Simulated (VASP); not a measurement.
# Band edges against the vacuum: SiC(110)

Aim: ionisation energy and electron affinity of SiC(110), from a slab and a bulk run lined up through core potentials. The crystal is strained by +1 % in the plane, against this functional's own lattice.

Method: PBE; plane waves and PAW (Si, C), in the first sound run; inputs show where later runs differ, in VASP 6.6.1.

## Step 1: Set-up

Symmetry: F-43m, No. 216, cubic system. Conventional cell: a = 4.360 Å, b = 4.360 Å, c = 4.360 Å, α = 90.00°, β = 90.00°, γ = 90.00°. Nearest to Si lie 4 C at 1.89 Å. Nearest to C lie 4 Si at 1.89 Å. Farther neighbours are not listed.

Structure file:

```cif
data_structure
_symmetry_space_group_name_H-M 'F-43m'
_symmetry_Int_Tables_number 216
_cell_length_a 4.3600
_cell_length_b 4.3600
_cell_length_c 4.3600
_cell_angle_alpha 90.000
_cell_angle_beta 90.000
_cell_angle_gamma 90.000
_cell_volume 82.88
loop_
_atom_site_label
_atom_site_type_symbol
_atom_site_symmetry_multiplicity
_atom_site_Wyckoff_symbol
_atom_site_fract_x
_atom_site_fract_y
_atom_site_fract_z
_atom_site_occupancy
Si1 Si 4 a 0.00000 0.00000 0.00000 1
C1 C 4 d 0.25000 0.25000 0.75000 1
```

## Step 2: Relaxing the bulk crystal

The later steps need the crystal at this functional's own lattice; a raised cutoff keeps the stress reliable while the cell changes.

Input file INCAR:

```
SYSTEM = SiC
PREC = Accurate
ENCUT = 520
EDIFF = 1E-06
NELM = 120
ISMEAR = 0
SIGMA = 0.03
LREAL = .FALSE.
ALGO = Normal
GGA = PE
NBANDS = 10
LORBIT = 11
LWAVE = .FALSE.
LCHARG = .FALSE.
KPAR = 4
IBRION = 2
NSW = 40
ISIF = 3
EDIFFG = -0.02
POTIM = 0.4
```

Input file POSCAR:

```
SiC
1.0
    0.0000000000      2.1800000000      2.1800000000
    2.1800000000      0.0000000000      2.1800000000
    2.1800000000      2.1800000000      0.0000000000
Si C
1 1
Direct
    0.0000000000      0.0000000000      0.0000000000
    0.2500000000      0.2500000000      0.2500000000
```

Input file KPOINTS:

```
Automatic mesh
0
Gamma
7 7 7
0 0 0
```

Potentials, in the order of the species: Si and C (PBE family, release 64).

Run with:

```sh
$ mpirun -np 4 vasp_std
```

What it wrote:

```text
[banner, memory and clock lines left out]
running    4 mpi-ranks, on    1 nodes
 distrk:  each k-point on    1 cores,    4 groups
 distr:  one band on    1 cores,    1 groups

 POSCAR found type information on POSCAR SiC
 POSCAR found :  2 types and       2 ions
 LDA part: xc-table for (Slater+PW92), standard interpolation
 POSCAR, INCAR and KPOINTS ok, starting setup
 FFT: planning ... GRIDC
 FFT: planning ... GRID_SOFT
 FFT: planning ... GRID
 WAVECAR not read
 entering main loop
       N       E                     dE             d eps       ncg     rms          rms(c)
DAV:   1     0.353416179075E+01    0.35342E+01   -0.41091E+03   416   0.674E+02
DAV:   2    -0.163110431913E+02   -0.19845E+02   -0.19124E+02   550   0.111E+02
DAV:   3    -0.169060767622E+02   -0.59503E+00   -0.59336E+00   464   0.168E+01
DAV:   4    -0.169086636298E+02   -0.25869E-02   -0.25867E-02   460   0.141E+00
DAV:   5    -0.169086755362E+02   -0.11906E-04   -0.11906E-04   484   0.893E-02    0.880E+00
DAV:   6    -0.151127750990E+02    0.17959E+01   -0.67340E+00   414   0.125E+01    0.389E+00
DAV:   7    -0.150623337003E+02    0.50441E-01   -0.37559E-01   462   0.380E+00    0.178E+00
DAV:   8    -0.150546740108E+02    0.76597E-02   -0.20728E-02   410   0.103E+00    0.163E-01
DAV:   9    -0.150548123866E+02   -0.13838E-03   -0.14769E-03   520   0.234E-01    0.112E-01
DAV:  10    -0.150549207130E+02   -0.10833E-03   -0.21132E-04   440   0.975E-02    0.244E-02
DAV:  11    -0.150549228669E+02   -0.21539E-05   -0.38006E-05   452   0.344E-02    0.579E-03
DAV:  12    -0.150549232727E+02   -0.40584E-06   -0.14698E-06   256   0.833E-03
   1 F= -.15054923E+02 E0= -.15054923E+02  d E =-.150549E+02
 curvature:   0.00 expect dE= 0.000E+00 dE for cont linesearch  0.000E+00
 trial: gam= 0.00000 g(F)=  0.320E-48 g(S)=  0.826E-02 ort = 0.000E+00 (trialstep = 0.100E+01)
 search vector abs. value=  0.826E-02
 bond charge predicted
       N       E                     dE             d eps       ncg     rms          rms(c)
DAV:   1    -0.150592111593E+02   -0.42883E-02   -0.12373E-01   402   0.249E+00    0.391E-01
DAV:   2    -0.150570009022E+02    0.22103E-02   -0.54766E-03   408   0.415E-01    0.195E-01
DAV:   3    -0.150565357211E+02    0.46518E-03   -0.73172E-04   434   0.165E-01    0.544E-02
DAV:   4    -0.150564497232E+02    0.85998E-04   -0.12105E-04   416   0.545E-02    0.232E-02
DAV:   5    -0.150564469452E+02    0.27780E-05   -0.44421E-06   438   0.134E-02    0.146E-02
DAV:   6    -0.150564458459E+02    0.10993E-05   -0.45642E-07   212   0.487E-03    0.375E-03
DAV:   7    -0.150564460703E+02   -0.22444E-06   -0.94653E-08   208   0.194E-03
   2 F= -.15056446E+02 E0= -.15056446E+02  d E =-.152280E-02
 trial-energy change:   -0.001523  1 .order   -0.001599   -0.008265    0.005066
 step:   0.6118(harm=  0.6200)  dis= 0.00000  next Energy=   -15.057434 (dE=-0.251E-02)
 bond charge predicted
       N       E                     dE             d eps       ncg     rms          rms(c)
DAV:   1    -0.150578342982E+02   -0.13885E-02   -0.18790E-02   402   0.976E-01    0.152E-01
DAV:   2    -0.150575056734E+02    0.32862E-03   -0.81485E-04   408   0.161E-01    0.758E-02
DAV:   3    -0.150574384200E+02    0.67253E-04   -0.11259E-04   432   0.647E-02    0.206E-02
DAV:   4    -0.150574278555E+02    0.10565E-04   -0.18059E-05   414   0.211E-02    0.919E-03
DAV:   5    -0.150574281249E+02   -0.26944E-06   -0.65715E-07   200   0.522E-03
   3 F= -.15057428E+02 E0= -.15057428E+02  d E =-.250485E-02
 curvature:  -0.31 expect dE=-0.356E-07 dE for cont linesearch -0.356E-07
 trial: gam=-0.00372 g(F)=  0.496E-48 g(S)=  0.115E-06 ort = 0.308E-04 (trialstep = 0.922E+00)
 search vector abs. value=  0.102E-09
 reached required accuracy - stopping structural energy minimisation
```

Wall time 4.4 s (4 MPI ranks of AMD EPYC 7R43, shared host); peak memory 0.42 GiB; 14 s of CPU time.

Lines that name or quote the potential files are left out of all logs, and their timing lines are given in words.

Parts of OUTCAR (step 2):

```text
ion  position               nearest neighbor table
   1  0.000  0.000  0.000-   2 1.89   2 1.89   2 1.89   2 1.89
   2  0.250  0.250  0.250-   1 1.89   1 1.89   1 1.89   1 1.89

  LATTYP: Found a face centered cubic cell.
 ALAT       =     4.3600000000

 Subroutine GETGRP returns: Found 24 space group operations
 (whereof 24 operations were pure point group operations)

The static configuration has the point symmetry T_d .

 Found     20 irreducible k-points:

   k-points           NKPTS =     20   k-points in BZ     NKDIM =     20   number of bands    NBANDS=     10

   dimension x,y,z NGX =    24 NGY =   24 NGZ =   24
   dimension x,y,z NGXF=    48 NGYF=   48 NGZF=   48

   ENCUT  =  520.0 eV  38.22 Ry    6.18 a.u.   5.73  5.73  5.73*2*pi/ulx,y,z

   NELECT =       8.0000    total number of electrons

 k-points in reciprocal lattice and weights: Automatic mesh
   0.00000000  0.00000000  0.00000000       0.003
   0.14285714  0.00000000  0.00000000       0.023
   0.28571429  0.00000000  0.00000000       0.023
   0.42857143  0.00000000  0.00000000       0.023
   0.14285714  0.14285714  0.00000000       0.017
   0.28571429  0.14285714  0.00000000       0.070
   0.42857143  0.14285714  0.00000000       0.070
  -0.42857143  0.14285714  0.00000000       0.070
  -0.28571429  0.14285714  0.00000000       0.070
[...]
-0.42857143  0.42857143  0.14285714       0.070
  -0.28571429  0.42857143  0.14285714       0.070

 average (electrostatic) potential at core
       1 -80.5751       2 -44.9857

 E-fermi :   8.1719

 k-point     1 :       0.0000    0.0000    0.0000
  band No.  band energies     occupation
      1      -7.3441      2.00000
      2       7.9452      2.00000
      3       7.9452      2.00000
      4       7.9452      2.00000
      5      14.0063      0.00000
      6      15.1487      0.00000
      7      15.1487      0.00000
      8      15.1487      0.00000
      9      22.3637      0.00000
    ...

 k-point     2 :       0.1429    0.0000    0.0000
  band No.  band energies     occupation
      1      -6.9515      2.00000
      2       6.0988      2.00000
      3       7.6918      2.00000
      4       7.6918      2.00000
      5      14.2335      0.00000
      6      15.5739      0.00000
      7      15.5739      0.00000
      8      15.8582      0.00000
      9      21.0021      0.00000
    ...

 k-point     3 :       0.2857    0.0000    0.0000
  band No.  band energies     occupation
      1      -5.8168      2.00000
      2       2.8623      2.00000
      3       7.2317      2.00000
      4       7.2317      2.00000
      5      13.6612      0.00000
      6      15.6797      0.00000
      7      15.6797      0.00000
      8      17.4835      0.00000
      9      21.3660      0.00000
    ...

  Total        0.0014093      0.0014093      0.0014093      0.0000000      0.0000000     -0.0000000
  in kB        0.1075251      0.1075251      0.1075251      0.0000000      0.0000000     -0.0000000
  external PRESSURE =       0.1075251 kB  Pullay stress =       0.0000000 kB

  energy-cutoff  :      520.00
  volume of cell :       21.00
      direct lattice vectors                 reciprocal lattice vectors
    -0.000000000  2.189724325  2.189724325    -0.228339245  0.228339245  0.228339245
     2.189724325  0.000000000  2.189724325     0.228339245 -0.228339245  0.228339245
     2.189724325  2.189724325 -0.000000000     0.228339245  0.228339245 -0.228339245

 POSITION                                       TOTAL-FORCE (eV/Angst)
 -----------------------------------------------------------------------------------
     -0.00000      0.00000      0.00000        -0.000000     -0.000000     -0.000000
      1.09486      1.09486      1.09486         0.000000      0.000000      0.000000
 -----------------------------------------------------------------------------------
    total drift:                                0.000000      0.000000      0.000000

  FREE ENERGIE OF THE ION-ELECTRON SYSTEM (eV)
  ---------------------------------------------------
  free  energy   TOTEN  =       -15.0574281249 eV

  energy  without entropy=      -15.0574281249  energy(sigma->0) =      -15.05742812

 reached required accuracy - stopping structural energy minimisation

 total charge
# of ion       s       p       d       tot
------------------------------------------
    1        0.706   0.961   0.000   1.667
    2        0.835   1.696   0.000   2.531
--------------------------------------------------
tot          1.542   2.657   0.000   4.199

[... 3 further parts left out ...]
```

CONTCAR:

```
SiC
   1.00000000000000
    -0.0000000000000000    2.1897243251003240    2.1897243251003240
     2.1897243251003240    0.0000000000000000    2.1897243251003240
     2.1897243251003240    2.1897243251003240   -0.0000000000000000
  Si              C
     1     1
Direct
     0.0000000000000000    0.0000000000000000    0.0000000000000000
     0.2500000000000000    0.2500000000000000    0.2500000000000000
```

The run keeps the 24 symmetry operations of its start, so it cannot find a distortion of lower symmetry.

Relaxation path:

| step | energy less that of the first step (eV) | largest force (eV/Å) | pressure (GPa) | volume (Å³) |
| --- | --- | --- | --- | --- |
| 1 | 0.0000 | 0.0000 | 2.92 | 20.72 |
| 2 | -0.0015 | 0.0000 | -1.75 | 21.18 |
| 3 | -0.0025 | 0.0000 | 0.01 | 21.00 |

| conventional cell, symmetrised | before | after | change |
| --- | --- | --- | --- |
| a (Å) | 4.360 | 4.379 | +0.4 % |
| b (Å) | 4.360 | 4.379 | +0.4 % |
| c (Å) | 4.360 | 4.379 | +0.4 % |
| volume (Å³/atom) | 10.36 | 10.50 | +1.3 % |

The relaxed structure:

```xyz
2
Lattice="0.0000 2.1897 2.1897 2.1897 0.0000 2.1897 2.1897 2.1897 0.0000" Properties=species:S:1:pos:R:3 pbc="T T T"
Si    0.0000    0.0000    0.0000
C     1.0949    1.0949    1.0949
```

Numbers from this step:

* electronic cycles: 24
* electrons: 8
* free energy (TOTEN): -15.06 eV
* Fermi energy: 8.172 eV

The run ended after 3 ionic steps, 0.003 eV below its first step, once forces and stress met EDIFFG = -0.02.

## Step 3: Band edges of the bulk

A static run of the unstrained bulk, for comparison; the line-up uses the strained bulk below.

Input file INCAR:

```
SYSTEM = SiC
PREC = Normal
ENCUT = 440
EDIFF = 1E-06
NELM = 120
ISMEAR = 0
SIGMA = 0.03
LREAL = .FALSE.
ALGO = Normal
GGA = PE
NBANDS = 10
LORBIT = 11
LWAVE = .FALSE.
LCHARG = .FALSE.
KPAR = 4
```

Input file POSCAR:

```
SiC
1.0
    0.0000000000      2.1897243251      2.1897243251
    2.1897243251      0.0000000000      2.1897243251
    2.1897243251      2.1897243251      0.0000000000
Si C
1 1
Direct
    0.0000000000      0.0000000000      0.0000000000
    0.2500000000      0.2500000000      0.2500000000
```

Input file KPOINTS:

```
Automatic mesh
0
Gamma
17 17 17
0 0 0
```

Run with:

```sh
$ mpirun -np 4 vasp_std
```

What it wrote:

```text
[... set-up lines as in an earlier step ...]
 entering main loop
       N       E                     dE             d eps       ncg     rms          rms(c)
DAV:   1     0.143742905944E+01    0.14374E+01   -0.36756E+03  3476   0.587E+02
DAV:   2    -0.163410139797E+02   -0.17778E+02   -0.17009E+02  4348   0.102E+02
DAV:   3    -0.168719154607E+02   -0.53090E+00   -0.52994E+00  3926   0.156E+01
DAV:   4    -0.168739564522E+02   -0.20410E-02   -0.20409E-02  3756   0.121E+00
DAV:   5    -0.168739659095E+02   -0.94573E-05   -0.94573E-05  3910   0.756E-02    0.865E+00
DAV:   6    -0.151177690695E+02    0.17562E+01   -0.66851E+00  3430   0.124E+01    0.383E+00
DAV:   7    -0.150712026234E+02    0.46566E-01   -0.35734E-01  3934   0.370E+00    0.177E+00
DAV:   8    -0.150637103739E+02    0.74922E-02   -0.20220E-02  3404   0.101E+00    0.162E-01
DAV:   9    -0.150638425539E+02   -0.13218E-03   -0.14866E-03  4392   0.232E-01    0.112E-01
DAV:  10    -0.150639519005E+02   -0.10935E-03   -0.21312E-04  3646   0.968E-02    0.240E-02
DAV:  11    -0.150639540959E+02   -0.21954E-05   -0.38476E-05  3804   0.342E-02    0.582E-03
DAV:  12    -0.150639544953E+02   -0.39936E-06   -0.14866E-06  2040   0.827E-03
   1 F= -.15063954E+02 E0= -.15063954E+02  d E =-.193830E-27
```

It took 5 s on 4 MPI ranks; peak memory 0.36 GiB.

Parts of OUTCAR (step 3):

```text
  LATTYP: Found a face centered cubic cell.
 ALAT       =     4.3794486502

The static configuration has the point symmetry T_d .

 Found    165 irreducible k-points:

   k-points           NKPTS =    165   k-points in BZ     NKDIM =    165   number of bands    NBANDS=     10

   dimension x,y,z NGX =    16 NGY =   16 NGZ =   16
   dimension x,y,z NGXF=    32 NGYF=   32 NGZF=   32

   ENCUT  =  440.0 eV  32.34 Ry    5.69 a.u.   5.30  5.30  5.30*2*pi/ulx,y,z

   NELECT =       8.0000    total number of electrons

 E-fermi :   8.1589

 k-point     1 :       0.0000    0.0000    0.0000
  band No.  band energies     occupation
      1      -7.3462      2.00000
      2       7.9417      2.00000
      3       7.9420      2.00000
      4       7.9420      2.00000
      5      14.0023      0.00000
      6      15.1484      0.00000
      7      15.1484      0.00000
      8      15.1484      0.00000
      9      22.3644      0.00000
    ...

 k-point     2 :       0.0588    0.0000    0.0000
  band No.  band energies     occupation
      1      -7.2792      2.00000
      2       7.5632      2.00000
      3       7.8940      2.00000
      4       7.8942      2.00000
      5      14.1690      0.00000
      6      15.1934      0.00000
      7      15.2392      0.00000
      8      15.2392      0.00000
      9      21.9301      0.00000
    ...

  Total       -0.0370614     -0.0370614     -0.0370614      0.0000000      0.0000000      0.0000000
  in kB       -2.8277071     -2.8277071     -2.8277071      0.0000000      0.0000000      0.0000000
  external PRESSURE =      -2.8277071 kB  Pullay stress =       0.0000000 kB

  energy-cutoff  :      440.00
  volume of cell :       21.00
      direct lattice vectors                 reciprocal lattice vectors
     0.000000000  2.189724325  2.189724325    -0.228339245  0.228339245  0.228339245
     2.189724325  0.000000000  2.189724325     0.228339245 -0.228339245  0.228339245
     2.189724325  2.189724325  0.000000000     0.228339245  0.228339245 -0.228339245

 POSITION                                       TOTAL-FORCE (eV/Angst)
 -----------------------------------------------------------------------------------
      0.00000      0.00000      0.00000        -0.000000     -0.000000     -0.000000
      1.09486      1.09486      1.09486         0.000000      0.000000      0.000000
 -----------------------------------------------------------------------------------
    total drift:                                0.000001      0.000001      0.000001

  FREE ENERGIE OF THE ION-ELECTRON SYSTEM (eV)
  ---------------------------------------------------
  free  energy   TOTEN  =       -15.0639544953 eV

  energy  without entropy=      -15.0639544953  energy(sigma->0) =      -15.06395450

 total charge
# of ion       s       p       d       tot
------------------------------------------
    1        0.707   0.961   0.000   1.667
    2        0.838   1.696   0.000   2.534
--------------------------------------------------
tot          1.544   2.657   0.000   4.201

[... 1 part as in an earlier step ...]

[... 7 further parts left out ...]
```

The gap is read on the k-mesh alone, so it is an upper bound where the band edges lie off the mesh.

This step gave:

- electronic cycles: 12
- Fermi energy: 8.159 eV
- metallic: no
- gap on the k-mesh: 1.411 eV
- least direct gap on the k-mesh: 4.549 eV

(Continued in part 2 of 4.)

[Lines on the potential files, build, host, timing and source positions are cut from VASP's logs without a mark.]

[Logs are printed without paths, hosts, clocks, repeated set-up lines and the standing remarks that a program may print on its own settings, such as how far it seeks lower states.]

[Hosts, paths, dates, database ids (printed as entryN), source tags and the programs' standing remarks are cut or masked in the printed files.]

[Runs that stopped without an error message from VASP are left out.]

[In band tables of VASP the shares of atoms and orbitals are scaled to a sum of 1 inside the atoms' spheres.]
